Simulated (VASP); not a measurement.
Method: PBE GGA, VASP's PBE PAW potentials (set 64) (plane waves; VASP 6.6.1).

VASP ran on this input.

**INCAR**
```
SYSTEM  =  NaZn35O36
PREC  =  Normal; ENCUT  =  400; LREAL  =  Auto
LASPH  =  T; ISYM  =  0; NELECT  =  641.0
EDIFF  =  1E-5; NELM  =  100; NELMIN  =  4
ALGO  =  Fast; LMAXMIX  =  4
ISMEAR  =  0; SIGMA  =  0.05
GGA  =  PE
ISPIN  =  2; MAGMOM  =  72*0.0139; NUPDOWN  =  1
IBRION  =  2; NSW  =  60; ISIF  =  2
EDIFFG  =  -0.03
LWAVE  =  T; LCHARG  =  F; LORBIT  =  10
```

File POSCAR:
```
NaZn35O36
1
    4.9323206951    -8.5430314022     0.0000000000
    4.9323206951     8.5430314022     0.0000000000
    0.0000000000     0.0000000000    10.5847754187
Zn O Na
35 36 1
Direct
  0.2222220000   0.1111110000   0.2500000000
  0.1111110000   0.2222220000   0.0000000000
  0.2222220000   0.1111110000   0.7500000000
  0.1111110000   0.2222220000   0.5000000000
  0.2222220000   0.4444440000   0.2500000000
  0.1111110000   0.5555560000   0.0000000000
  0.2222220000   0.4444440000   0.7500000000
  0.1111110000   0.5555560000   0.5000000000
  0.2222220000   0.7777780000   0.2500000000
  0.1111110000   0.8888890000   0.0000000000
  0.2222220000   0.7777780000   0.7500000000
  0.1111110000   0.8888890000   0.5000000000
  0.5555560000   0.1111110000   0.2500000000
  0.4444440000   0.2222220000   0.0000000000
  0.5555560000   0.1111110000   0.7500000000
  0.4444440000   0.2222220000   0.5000000000
  0.5555560000   0.4444440000   0.2500000000
  0.4444440000   0.5555560000   0.0000000000
  0.5555560000   0.4444440000   0.7500000000
  0.5555560000   0.7777780000   0.2500000000
  0.4444440000   0.8888890000   0.0000000000
  0.5555560000   0.7777780000   0.7500000000
  0.4444440000   0.8888890000   0.5000000000
  0.8888890000   0.1111110000   0.2500000000
  0.7777780000   0.2222220000   0.0000000000
  0.8888890000   0.1111110000   0.7500000000
  0.7777780000   0.2222220000   0.5000000000
  0.8888890000   0.4444440000   0.2500000000
  0.7777780000   0.5555560000   0.0000000000
  0.8888890000   0.4444440000   0.7500000000
  0.7777780000   0.5555560000   0.5000000000
  0.8888890000   0.7777780000   0.2500000000
  0.7777780000   0.8888890000   0.0000000000
  0.8888890000   0.7777780000   0.7500000000
  0.7777780000   0.8888890000   0.5000000000
  0.2222220000   0.1111110000   0.4410000000
  0.1111110000   0.2222220000   0.1910000000
  0.2222220000   0.1111110000   0.9410000000
  0.1111110000   0.2222220000   0.6910000000
  0.2230370000   0.4445880000   0.4365480000
  0.1111110000   0.5555560000   0.1910000000
  0.2222220000   0.4444440000   0.9410000000
  0.1111110000   0.5555560000   0.6910000000
  0.2222220000   0.7777780000   0.4410000000
  0.1111110000   0.8888890000   0.1910000000
  0.2222220000   0.7777780000   0.9410000000
  0.1111110000   0.8888890000   0.6910000000
  0.5555560000   0.1111110000   0.4410000000
  0.4444440000   0.2222220000   0.1910000000
  0.5555560000   0.1111110000   0.9410000000
  0.4444440000   0.2222220000   0.6910000000
  0.5520270000   0.4441260000   0.4382520000
  0.4444440000   0.5555560000   0.1910000000
  0.5555560000   0.4444440000   0.9410000000
  0.4470010000   0.5578400000   0.6929260000
  0.5553270000   0.7725700000   0.4416310000
  0.4444440000   0.8888890000   0.1910000000
  0.5555560000   0.7777780000   0.9410000000
  0.4444440000   0.8888890000   0.6910000000
  0.8888890000   0.1111110000   0.4410000000
  0.7777780000   0.2222220000   0.1910000000
  0.8888890000   0.1111110000   0.9410000000
  0.7777780000   0.2222220000   0.6910000000
  0.8888890000   0.4444440000   0.4410000000
  0.7777780000   0.5555560000   0.1910000000
  0.8888890000   0.4444440000   0.9410000000
  0.7777780000   0.5555560000   0.6910000000
  0.8888890000   0.7777780000   0.4410000000
  0.7777780000   0.8888890000   0.1910000000
  0.8888890000   0.7777780000   0.9410000000
  0.7777780000   0.8888890000   0.6910000000
  0.4398020000   0.5552580000   0.4992950000
```

### KPOINTS
```
Automatic mesh
0
Gamma
1 1 1
0 0 0
```

POTCAR, in this order: Zn O Na_pv (PBE.64 set). Program: vasp_gam.

Output

OSZICAR:
```
...
RMM:   7    -0.320654581022E+03   -0.28234E-04   -0.26212E-04  1671   0.341E-02    0.389E-02
RMM:   8    -0.320654568969E+03    0.12053E-04   -0.51874E-05  1283   0.154E-02    0.182E-02
RMM:   9    -0.320654566166E+03    0.28031E-05   -0.35937E-05  1046   0.105E-02
   4 F= -.32065457E+03 E0= -.32062725E+03  d E =-.898045E-01  mag=     1.0000
       N       E                     dE             d eps       ncg     rms          rms(c)
DAV:   1    -0.320643269940E+03    0.11299E-01   -0.19780E+01  1616   0.808E+00    0.731E-01
RMM:   2    -0.320674445565E+03   -0.31176E-01   -0.34010E-01  1548   0.114E+00    0.468E-01
RMM:   3    -0.320676810372E+03   -0.23648E-02   -0.43469E-02  1605   0.414E-01    0.266E-01
RMM:   4    -0.320677181775E+03   -0.37140E-03   -0.74471E-03  1807   0.170E-01    0.268E-01
RMM:   5    -0.320676646527E+03    0.53525E-03   -0.15478E-03  1599   0.826E-02    0.137E-01
RMM:   6    -0.320676547665E+03    0.98861E-04   -0.69946E-04  1551   0.521E-02    0.479E-02
RMM:   7    -0.320676563674E+03   -0.16009E-04   -0.14915E-04  1634   0.254E-02    0.290E-02
RMM:   8    -0.320676558018E+03    0.56558E-05   -0.26846E-05  1075   0.112E-02
   5 F= -.32067656E+03 E0= -.32064895E+03  d E =-.111796E+00  mag=     1.0000
       N       E                     dE             d eps       ncg     rms          rms(c)
DAV:   1    -0.320676338629E+03    0.22504E-03   -0.26310E-01  1704   0.930E-01    0.802E-02
RMM:   2    -0.320676782984E+03   -0.44436E-03   -0.47771E-03  1550   0.134E-01    0.527E-02
RMM:   3    -0.320676815128E+03   -0.32143E-04   -0.60067E-04  1609   0.488E-02    0.321E-02
RMM:   4    -0.320676820033E+03   -0.49054E-05   -0.11016E-04  1553   0.209E-02    0.314E-02
RMM:   5    -0.320676812835E+03    0.71984E-05   -0.23398E-05   966   0.102E-02
   6 F= -.32067681E+03 E0= -.32064916E+03  d E =-.112051E+00  mag=     1.0000
       N       E                     dE             d eps       ncg     rms          rms(c)
DAV:   1    -0.320670213875E+03    0.66062E-02   -0.10316E+01  1616   0.579E+00    0.589E-01
RMM:   2    -0.320692245239E+03   -0.22031E-01   -0.23688E-01  1569   0.935E-01    0.350E-01
RMM:   3    -0.320693882428E+03   -0.16372E-02   -0.29785E-02  1625   0.354E-01    0.191E-01
RMM:   4    -0.320694136817E+03   -0.25439E-03   -0.46517E-03  1828   0.134E-01    0.208E-01
RMM:   5    -0.320693759935E+03    0.37688E-03   -0.79557E-04  1583   0.630E-02    0.104E-01
RMM:   6    -0.320693697668E+03    0.62266E-04   -0.40546E-04  1553   0.375E-02    0.504E-02
RMM:   7    -0.320693702022E+03   -0.43539E-05   -0.94811E-05  1478   0.198E-02
   7 F= -.32069370E+03 E0= -.32066642E+03  d E =-.168892E-01  mag=     1.0000
       N       E                     dE             d eps       ncg     rms          rms(c)
DAV:   1    -0.320671389288E+03    0.22308E-01   -0.10180E+01  1580   0.575E+00    0.601E-01
RMM:   2    -0.320693278872E+03   -0.21890E-01   -0.23554E-01  1566   0.932E-01    0.359E-01
RMM:   3    -0.320694977464E+03   -0.16986E-02   -0.30010E-02  1620   0.356E-01    0.192E-01
RMM:   4    -0.320695268622E+03   -0.29116E-03   -0.47746E-03  1794   0.137E-01    0.211E-01
RMM:   5    -0.320694893529E+03    0.37509E-03   -0.85483E-04  1591   0.655E-02    0.105E-01
RMM:   6    -0.320694835817E+03    0.57712E-04   -0.37371E-04  1552   0.371E-02    0.525E-02
RMM:   7    -0.320694839735E+03   -0.39174E-05   -0.10670E-04  1492   0.206E-02    0.316E-02
RMM:   8    -0.320694836020E+03    0.37148E-05   -0.21984E-05  1057   0.985E-03
   8 F= -.32069484E+03 E0= -.32066790E+03  d E =-.180232E-01  mag=     1.0000
       N       E                     dE             d eps       ncg     rms          rms(c)
DAV:   1    -0.320692645453E+03    0.21943E-02   -0.15920E+00  1616   0.227E+00    0.236E-01
RMM:   2    -0.320696001970E+03   -0.33565E-02   -0.36326E-02  1563   0.367E-01    0.141E-01
RMM:   3    -0.320696254770E+03   -0.25280E-03   -0.46095E-03  1614   0.140E-01    0.764E-02
RMM:   4    -0.320696311792E+03   -0.57022E-04   -0.83952E-04  1791   0.557E-02    0.879E-02
RMM:   5    -0.320696241272E+03    0.70520E-04   -0.14989E-04  1524   0.271E-02    0.416E-02
RMM:   6    -0.320696231046E+03    0.10226E-04   -0.62805E-05  1272   0.149E-02    0.212E-02
RMM:   7    -0.320696231510E+03   -0.46390E-06   -0.19049E-05   994   0.875E-03
   9 F= -.32069623E+03 E0= -.32066916E+03  d E =-.194187E-01  mag=     1.0000
       N       E                     dE             d eps       ncg     rms          rms(c)
DAV:   1    -0.320694070398E+03    0.21606E-02   -0.25691E+00  1616   0.301E+00    0.285E-01
RMM:   2    -0.320699409947E+03   -0.53395E-02   -0.57026E-02  1547   0.484E-01    0.189E-01
RMM:   3    -0.320699800786E+03   -0.39084E-03   -0.73683E-03  1583   0.183E-01    0.103E-01
RMM:   4    -0.320699869169E+03   -0.68384E-04   -0.11615E-03  1784   0.711E-02    0.118E-01
RMM:   5    -0.320699760957E+03    0.10821E-03   -0.22321E-04  1566   0.350E-02    0.570E-02
RMM:   6    -0.320699740840E+03    0.20118E-04   -0.96074E-05  1420   0.203E-02    0.330E-02
RMM:   7    -0.320699742843E+03   -0.20033E-05   -0.40132E-05  1153   0.120E-02
  10 F= -.32069974E+03 E0= -.32067286E+03  d E =-.351133E-02  mag=     1.0000
       N       E                     dE             d eps       ncg     rms          rms(c)
DAV:   1    -0.320698393490E+03    0.13473E-02   -0.75450E-01  1616   0.163E+00    0.165E-01
RMM:   2    -0.320699981855E+03   -0.15884E-02   -0.17037E-02  1545   0.264E-01    0.107E-01
RMM:   3    -0.320700107278E+03   -0.12542E-03   -0.22284E-03  1583   0.101E-01    0.568E-02
RMM:   4    -0.320700133689E+03   -0.26411E-04   -0.36756E-04  1782   0.400E-02    0.661E-02
RMM:   5    -0.320700099628E+03    0.34061E-04   -0.70811E-05  1367   0.196E-02    0.305E-02
RMM:   6    -0.320700094767E+03    0.48611E-05   -0.27360E-05  1014   0.111E-02
  11 F= -.32070009E+03 E0= -.32067333E+03  d E =-.386326E-02  mag=     1.0000
       N       E                     dE             d eps       ncg     rms          rms(c)
DAV:   1    -0.320699551909E+03    0.54772E-03   -0.15053E+00  1624   0.233E+00    0.178E-01
RMM:   2    -0.320701687491E+03   -0.21356E-02   -0.22974E-02  1544   0.314E-01    0.110E-01
RMM:   3    -0.320701839099E+03   -0.15161E-03   -0.29451E-03  1582   0.118E-01    0.620E-02
RMM:   4    -0.320701854875E+03   -0.15776E-04   -0.40587E-04  1700   0.446E-02    0.590E-02
RMM:   5    -0.320701830618E+03    0.24257E-04   -0.80052E-05  1452   0.207E-02    0.368E-02
RMM:   6    -0.320701823265E+03    0.73530E-05   -0.37335E-05  1111   0.121E-02
  12 F= -.32070182E+03 E0= -.32067513E+03  d E =-.172850E-02  mag=     1.0000
       N       E                     dE             d eps       ncg     rms          rms(c)
DAV:   1    -0.320700777611E+03    0.10530E-02   -0.89385E-01  1616   0.179E+00    0.143E-01
RMM:   2    -0.320702045761E+03   -0.12682E-02   -0.13672E-02  1544   0.243E-01    0.877E-02
RMM:   3    -0.320702140015E+03   -0.94254E-04   -0.17663E-03  1584   0.914E-02    0.501E-02
RMM:   4    -0.320702155238E+03   -0.15222E-04   -0.25891E-04  1676   0.358E-02    0.502E-02
RMM:   5    -0.320702136411E+03    0.18826E-04   -0.50418E-05  1271   0.164E-02    0.285E-02
RMM:   6    -0.320702132265E+03    0.41457E-05   -0.22521E-05   995   0.945E-03
  13 F= -.32070213E+03 E0= -.32067551E+03  d E =-.203750E-02  mag=     1.0000
       N       E                     dE             d eps       ncg     rms          rms(c)
DAV:   1    -0.320701460200E+03    0.67621E-03   -0.12721E+00  1648   0.212E+00    0.150E-01
RMM:   2    -0.320703049708E+03   -0.15895E-02   -0.17026E-02  1549   0.272E-01    0.909E-02
RMM:   3    -0.320703179898E+03   -0.13019E-03   -0.22786E-03  1604   0.103E-01    0.580E-02
RMM:   4    -0.320703192427E+03   -0.12530E-04   -0.34971E-04  1705   0.397E-02    0.553E-02
RMM:   5    -0.320703169767E+03    0.22660E-04   -0.61040E-05  1332   0.175E-02    0.314E-02
RMM:   6    -0.320703163330E+03    0.64379E-05   -0.32696E-05  1071   0.115E-02
  14 F= -.32070316E+03 E0= -.32067644E+03  d E =-.103106E-02  mag=     1.0000
```

File OUTCAR:
```
------------------------ aborting loop because EDIFF is reached ----------------------------------------
  FORCE on cell =-STRESS in cart. coord.  units (eV):
  Direction    XX          YY          ZZ          XY          YZ          ZX
  --------------------------------------------------------------------------------------
  Total      -35.9632588    -35.4514511    -37.5469423     -0.0074948     -0.0026782      0.0087622
  in kB      -64.5943702    -63.6751015    -67.4388576     -0.0134615     -0.0048104      0.0157379
  external PRESSURE =     -65.2361098 kB  Pullay stress =       0.0000000 kB
  volume of cell :      892.02
      direct lattice vectors                 reciprocal lattice vectors
     4.932320695 -8.543031402  0.000000000     0.101372159 -0.058527234  0.000000000
     4.932320695  8.543031402  0.000000000     0.101372159  0.058527234  0.000000000
     0.000000000  0.000000000 10.584775419     0.000000000  0.000000000  0.094475316
  FREE ENERGIE OF THE ION-ELECTRON SYSTEM (eV)
  ---------------------------------------------------
  free  energy   TOTEN  =      -320.7031633295 eV

  energy  without entropy=     -320.6497266448  energy(sigma->0) =     -320.67644499

 total charge

# of ion       s       p       d       tot
------------------------------------------
    1        0.438   0.453   9.877  10.768
    2        0.440   0.458   9.879  10.778
    3        0.438   0.452   9.878  10.768
    4        0.447   0.472   9.874  10.794
    5        0.442   0.460   9.874  10.776
    6        0.440   0.458   9.879  10.778
    7        0.443   0.462   9.875  10.780
    8        0.447   0.472   9.874  10.794
    9        0.438   0.452   9.877  10.767
   10        0.438   0.452   9.879  10.769
   11        0.438   0.452   9.878  10.768
   12        0.440   0.454   9.876  10.769
   13        0.438   0.452   9.877  10.766
   14        0.440   0.458   9.879  10.778
   15        0.439   0.453   9.878  10.770
   16        0.447   0.472   9.874  10.794
   17        0.442   0.460   9.874  10.776
   18        0.432   0.439   9.873  10.745
   19        0.443   0.462   9.875  10.780
   20        0.442   0.460   9.874  10.775
   21        0.440   0.458   9.879  10.778
   22        0.443   0.462   9.875  10.780
   23        0.447   0.472   9.874  10.793
   24        0.438   0.452   9.877  10.766
   25        0.437   0.452   9.879  10.768
   26        0.439   0.453   9.878  10.769
   27        0.437   0.452   9.874  10.763
   28        0.438   0.452   9.877  10.766
   29        0.440   0.458   9.879  10.778
   30        0.439   0.453   9.878  10.769
   31        0.447   0.471   9.874  10.793
   32        0.438   0.453   9.877  10.767
   33        0.440   0.458   9.879  10.778
   34        0.438   0.453   9.878  10.768
   35        0.448   0.472   9.874  10.794
   36        1.573   3.440   0.000   5.013
   37        1.573   3.447   0.000   5.020
   38        1.572   3.448   0.000   5.020
   39        1.572   3.443   0.000   5.015
   40        1.574   3.456   0.000   5.030
   41        1.573   3.447   0.000   5.020
   42        1.573   3.446   0.000   5.020
   43        1.572   3.443   0.000   5.015
   44        1.573   3.441   0.000   5.013
   45        1.573   3.446   0.000   5.018
   46        1.572   3.448   0.000   5.020
   47        1.572   3.446   0.000   5.019
   48        1.576   3.444   0.000   5.020
   49        1.573   3.447   0.000   5.020
   50        1.572   3.448   0.000   5.020
   51        1.572   3.443   0.000   5.015
   52        1.574   3.456   0.000   5.030
   53        1.573   3.432   0.000   5.005
   54        1.573   3.446   0.000   5.020
   55        1.572   3.459   0.000   5.031
   56        1.574   3.455   0.000   5.030
   57        1.573   3.447   0.000   5.020
   58        1.573   3.446   0.000   5.020
   59        1.572   3.443   0.000   5.015
   60        1.576   3.444   0.000   5.020
   61        1.572   3.446   0.000   5.018
   62        1.572   3.448   0.000   5.020
   63        1.572   3.447   0.000   5.019
   64        1.576   3.444   0.000   5.020
   65        1.573   3.447   0.000   5.019
   66        1.572   3.448   0.000   5.020
   67        1.572   3.443   0.000   5.015
   68        1.573   3.441   0.000   5.013
   69        1.573   3.447   0.000   5.020
   70        1.572   3.448   0.000   5.020
   71        1.572   3.443   0.000   5.015
   72        0.071   6.013   0.000   6.084
--------------------------------------------------
tot         72.119 146.099 345.676 563.894

 magnetization (x)

# of ion       s       p       d       tot
------------------------------------------
    1       -0.001  -0.000   0.006   0.005
    2       -0.001  -0.000   0.005   0.004
    3       -0.001  -0.000   0.005   0.004
    4       -0.001  -0.000   0.012   0.010
    5       -0.001  -0.001   0.010   0.008
    6       -0.001  -0.000   0.005   0.004
    7       -0.001  -0.000   0.008   0.007
    8       -0.001  -0.000   0.012   0.010
    9       -0.001  -0.000   0.006   0.005
...
```
(Selected blocks of OUTCAR.)

File CONTCAR:
```
NaZn35O36
   1.00000000000000
     4.9323206950999996   -8.5430314022000005    0.0000000000000000
     4.9323206950999996    8.5430314022000005    0.0000000000000000
     0.0000000000000000    0.0000000000000000   10.5847754186999996
  Zn              O               Na
    35    36     1
Direct
     0.2222126967532178    0.1111923390248712    0.2509286234427835
     0.1103849713436123    0.2208168823099925    0.0002386910449560
     0.2223513358863252    0.1113001122126378    0.7502697500141852
     0.1097334326388211    0.2222316678153070    0.5000318294831221
     0.2202662267320157    0.4434730184210542    0.2490923169736682
     0.1103189609618874    0.5561978533442772    0.0002067203285615
     0.2221260767428409    0.4444560719177959    0.7526599414714106
     0.1097443987000692    0.5541190631622590    0.5000401831663106
     0.2223191480247088    0.7776453818617169    0.2509392861607045
     0.1111441948859197    0.8888708679967766    0.0012674186720083
     0.2224708471854926    0.7777506560954683    0.7503151140990517
     0.1111311385248555    0.8887871244168034    0.5010046257847882
     0.5553268572211147    0.1109843220520497    0.2508632693441424
     0.4438459039103418    0.2209487956055253    0.0003865874109971
     0.5561360269170986    0.1114147298266369    0.7504096616122168
     0.4457015196987512    0.2223972213134573    0.5001488895014289
     0.5561730136183017    0.4435349017739862    0.2494096265093346
     0.4445008469483942    0.5556471600928765    0.9983267357775134
     0.5555603142631341    0.4444541040643556    0.7526303279761827
     0.5563973020676342    0.7792731666056363    0.2494484828701223
     0.4439012279737119    0.8896126452798437    0.0005491290990290
     0.5556956994792169    0.7778946923851421    0.7526437866616098
     0.4458163547955236    0.8899020714503019    0.5001921604821301
     0.8889442486730175    0.1109445153570735    0.2509051277067973
     0.7777730045168881    0.2222476865873986    0.0010560931035972
     0.8887303749275914    0.1114607705333569    0.7502792429091549
     0.7777039374072112    0.2221398150361437    0.4987882181641053
     0.8889493005506963    0.4446965742369358    0.2508671959509046
     0.7790457767042280    0.5561375443316173    0.0004384246556191
     0.8886286662978690    0.4439314869555475    0.7502178225758227
     0.7770882115240694    0.5541785635407755    0.5001326974606991
     0.8887997451928166    0.7777267756858189    0.2509445454769677
     0.7791376219784505    0.8896199866756530    0.0004675020331081
     0.8888057978687973    0.7776584849953011    0.7504838799364079
     0.7772200524006122    0.8895875609622158    0.5002922930417223
     0.2221228718120049    0.1110402713010023    0.4413601328800524
     0.1101994014180125    0.2199924334551364    0.1889612956625214
     0.2218938110691736    0.1103443131710536    0.9396238228964344
     0.1110059238005277    0.2222011338519304    0.6903365724166807
     0.1986732171147543    0.4326659203684531    0.4328244499775447
     0.1102075082924174    0.5568515337153702    0.1889113927361773
     0.2197777786384815    0.4432009065990659    0.9435449281691658
     0.1109370344184147    0.5555302669990420    0.6903735511963218
     0.2222513377223230    0.7776941264314896    0.4413943152995543
     0.1111266359955375    0.8888441276424996    0.1909920360055944
     0.2219891391378470    0.7781887888051725    0.9396703545337640
     0.1111368320428198    0.8888671196515853    0.6904280418251317
     0.5554424407645745    0.1110254814707037    0.4401137632983316
     0.4430295016406761    0.2200925962392264    0.1890962794341974
     0.5561533147495781    0.1114049984405193    0.9396455382046994
     0.4445892682348672    0.2221447341360120    0.6904686065458785
     0.5664492684883248    0.4329455593767035    0.4331440160833220
     0.4441925451492381    0.5554385141041648    0.1905899382825665
     0.5567297375444413    0.4432562682298295    0.9435191693948131
     0.4444377489615287    0.5556222869219719    0.7123251983759490
     0.5668168701746966    0.8002177829807591    0.4332300433313407
     0.4431941163320774    0.8896032835972999    0.1891881187546893
     0.5568790522176602    0.7802628750917167    0.9435191906022009
     0.4446889437343391    0.8891658490811866    0.6904784857071138
     0.8885365434443686    0.1107375669950883    0.4401516545284080
     0.7777680605437104    0.2222498475709530    0.1905596435984691
     0.8885680564799217    0.1113978787156387    0.9395277452082651
     0.7777900752389113    0.2222277198001786    0.6892214894528015
     0.8885253848059237    0.4443904545332213    0.4400770130443206
     0.7796936592308715    0.5568847756083068    0.1891334938576321
     0.8885190888913163    0.4438252686272464    0.9394873381084033
     0.7778333994850641    0.5555351960111810    0.6904542525508633
     0.8888661721230063    0.7777161035377129    0.4414086557670513
     0.7798207650459820    0.8896149275800878    0.1891358045855774
     0.8896339643720177    0.7781210305489346    0.9397753805675011
     0.7779416755032820    0.8890654597544254    0.6905408845047403
     0.4434656220660693    0.5550019851285264    0.5005632017108369
```

At this cut-off the stress carries a Pulay error, which pulls relaxed volumes low. The cell is charged, with a uniform compensating background. The supercell is sampled at Γ alone, which is coarse: total energies, pressure and levels can be off, energies of defects by several tenths of an eV.

The cell is a supercell with a defect, built from ZnO (wurtzite): Na_Zn, charge +2. Na on a Zn site is an acceptor, so this charge leaves three holes in the oxygen valence band. Here PBE spreads the spin over all the oxygens, so this isn't a localised +2 state of the defect. NUPDOWN held the moment at 1 μB, which shuts out the high-spin state of the three holes.
